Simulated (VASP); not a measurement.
These are PBE GGA, VASP's PBE PAW potentials (set 64) (plane waves; VASP) values and carry that method's errors.

A VASP calculation is set up with these files.

### INCAR
```
! general
SYSTEM  = HgSe
PREC    = Accurate
ENCUT   = 480   ! plane-wave cut-off (eV)
LREAL   = F
LASPH   = T   ! aspherical one-centre terms

! electronic loop
EDIFF   = 1E-7   ! SCF stop (eV)
NELM    = 100   ! most electronic steps
ALGO    = Normal   ! blocked Davidson
LMAXMIX = 6   ! l cut-off of mixed one-centre charges

! smearing
ISMEAR  = 1
SIGMA   = 0.1   ! width (eV)

! functional
GGA     = PE   ! PBE

! ions
IBRION  = 2
NSW     = 30
ISIF    = 2
EDIFFG  = -0.01   ! ionic stop

! output
LWAVE   = F
LCHARG  = F
```

File POSCAR:
```
HgSe
1
    0.0000000000     3.0406127297     3.1346522987
    3.0406127297     0.0000000000     3.1346522987
    3.0406127297     3.0406127297     0.0000000000
Hg Se
1 1
Direct
  1.0000000000   0.0000000000   0.0000000000
  0.2500000000   0.2500000000   0.2500000000
```

File KPOINTS:
```
Regular mesh
0
Gamma
  10 10 10
0 0 0
```

POTCAR, in this order: Hg Se (PBE.64 set). Program: vasp_std.

Output of the run:

OSZICAR:
```
       N       E                     dE             d eps       ncg     rms          rms(c)
DAV:   1     0.109275506327E+03    0.10928E+03   -0.82265E+03  2692   0.115E+03
DAV:   2     0.203404924965E+00   -0.10907E+03   -0.10305E+03  3022   0.273E+02
DAV:   3    -0.433764577976E+01   -0.45411E+01   -0.45239E+01  3122   0.573E+01
DAV:   4    -0.436106745638E+01   -0.23422E-01   -0.23419E-01  2917   0.429E+00
DAV:   5    -0.436120018360E+01   -0.13273E-03   -0.13273E-03  3137   0.304E-01    0.783E+00
DAV:   6    -0.406517826111E+01    0.29602E+00   -0.62096E-01  3811   0.121E+01    0.605E+00
DAV:   7    -0.405537409479E+01    0.98042E-02   -0.13304E-01  2857   0.302E+00    0.268E+00
DAV:   8    -0.405458798846E+01    0.78611E-03   -0.16655E-02  2802   0.187E+00    0.222E-01
DAV:   9    -0.405441089545E+01    0.17709E-03   -0.22396E-03  3152   0.755E-01    0.886E-02
DAV:  10    -0.405441120681E+01   -0.31135E-06   -0.20448E-04  2787   0.213E-01    0.326E-02
DAV:  11    -0.405442740665E+01   -0.16200E-04   -0.53115E-05  2737   0.844E-02    0.147E-02
DAV:  12    -0.405442519817E+01    0.22085E-05   -0.13144E-05  3072   0.572E-02    0.532E-03
DAV:  13    -0.405442549141E+01   -0.29324E-06   -0.16515E-06  2737   0.852E-03    0.273E-03
DAV:  14    -0.405442540391E+01    0.87499E-07   -0.17695E-07  2405   0.502E-03
   1 F= -.40544254E+01 E0= -.40544822E+01  d E =-.405443E+01
```

OUTCAR:
```
------------------------ aborting loop because EDIFF is reached ----------------------------------------
  FORCE on cell =-STRESS in cart. coord.  units (eV):
  Direction    XX          YY          ZZ          XY          YZ          ZX
  --------------------------------------------------------------------------------------
  Total        1.1374461      1.1374461      1.0021946      0.0000000      0.0000000     -0.0000000
  in kB       31.4412514     31.4412514     27.7026342      0.0000000      0.0000000     -0.0000000
  external PRESSURE =      30.1950456 kB  Pullay stress =       0.0000000 kB
  volume of cell :       57.96
      direct lattice vectors                 reciprocal lattice vectors
     0.000000000  3.040612730  3.134652299    -0.164440540  0.164440540  0.159507324
     3.040612730  0.000000000  3.134652299     0.164440540 -0.164440540  0.159507324
     3.040612730  3.040612730  0.000000000     0.164440540  0.164440540 -0.159507324
  FREE ENERGIE OF THE ION-ELECTRON SYSTEM (eV)
  ---------------------------------------------------
  free  energy   TOTEN  =        -4.0544254039 eV

  energy  without entropy=       -4.0545958266  energy(sigma->0) =       -4.05448221

 reached required accuracy - stopping structural energy minimisation
```
(Selected blocks of OUTCAR.)

### OUTCAR
```
 val. band max:        1.3974945667   @ k =   0.1000  -0.0000   0.0000

 cond. band min:       1.4932404718   @ k =   0.0000   0.0000   0.0000


 Fermi energy:         1.4732435128

 k-point     1 :       0.0000    0.0000    0.0000
  band No.  band energies     occupation
      1     -11.7913      2.00000
      2      -5.5399      2.00000
      3      -5.5240      2.00000
      4      -5.5240      2.00000
      5      -4.8506      2.00000
      6      -4.8245      2.00000
      7       0.4842      2.00000
      8       1.3918      1.98741
      9       1.4932      0.66893
     10       1.4932      0.66893
     11       6.9955      0.00000
     12       6.9955      0.00000
     13       6.9989      0.00000

 k-point     2 :       0.1000   -0.0000    0.0000
  band No.  band energies     occupation
      1     -11.7509      2.00000
      2      -5.5225      2.00000
      3      -5.5052      2.00000
      4      -5.5049      2.00000
      5      -4.8511      2.00000
      6      -4.8271      2.00000
      7      -0.1419      2.00000
      8       1.3235      2.05555
      9       1.3975      1.95672
     10       1.9163     -0.00000
     11       6.7222      0.00000
     12       7.1355      0.00000
     13       7.1402      0.00000

 k-point     3 :       0.2000   -0.0000    0.0000
  band No.  band energies     occupation
      1     -11.6432      2.00000
      2      -5.4741      2.00000
      3      -5.4570      2.00000
      4      -5.4320      2.00000
      5      -4.8471      2.00000
      6      -4.8299      2.00000
      7      -1.1808      2.00000
      8       1.0767      2.00000
      9       1.1610      2.00009
     10       2.3949     -0.00000
     11       6.6250      0.00000
     12       7.4243      0.00000
     13       7.4657      0.00000

 k-point     4 :       0.3000    0.0000    0.0000
  band No.  band energies     occupation
      1     -11.5056      2.00000
      2      -5.4235      2.00000
      3      -5.4037      2.00000
...
```

Unless said otherwise, spin-orbit coupling is left out, though it shifts the bands of the heavy elements here.

The compound is HgSe in the zinc blende structure. This cell was strained or had an atom moved on purpose.
